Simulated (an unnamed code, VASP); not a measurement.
PPt in VASP and in the unnamed code

```
CELL_PARAMETERS angstrom
0.00000 2.50850 2.50850
2.50850 0.00000 2.50850
2.50850 2.50850 0.00000
ATOMIC_POSITIONS crystal
P 0.00000 0.00000 0.00000
Pt 0.50000 0.50000 0.50000
```

The cell was built by a generator and needn't be a form met in nature.

Alike in both runs: functional PBE; k mesh 6 × 6 × 6; no spin polarisation.

The unnamed code relaxed the structure, and its values are those at the end. VASP's run is a single point on that final structure, the one shown.

|  | VASP | unnamed code |
| --- | --- | --- |
| version | VASP 6.6.1 | unnamed code |
| potentials or method | VASP PAW PBE potentials, release 64 (P, Pt) | PAW plane waves |
| plane-wave cutoff (eV) | 520 | 420 |
| occupations | methfessel-paxton of order 1, width 0.1791 eV | cold, width 0.1791 eV |
| valence electrons in the cell | 15 | 23 |

|  | VASP | unnamed code | unnamed code less VASP |
| --- | --- | --- | --- |
| gap on the k mesh at the Fermi level (eV) | none | none | - |
| pressure (GPa) | -0.2 | 0.0 | +0.18 |

A gap of «none» marks a metal or a gap that the smearing closes. The two sets of potentials don't hold the same shells in valence.

Caveats: the k mesh is coarse (spacing up to 0.36 Å⁻¹), so the values aren't converged. The runs have no spin-orbit coupling, so splittings on Pt are missing.
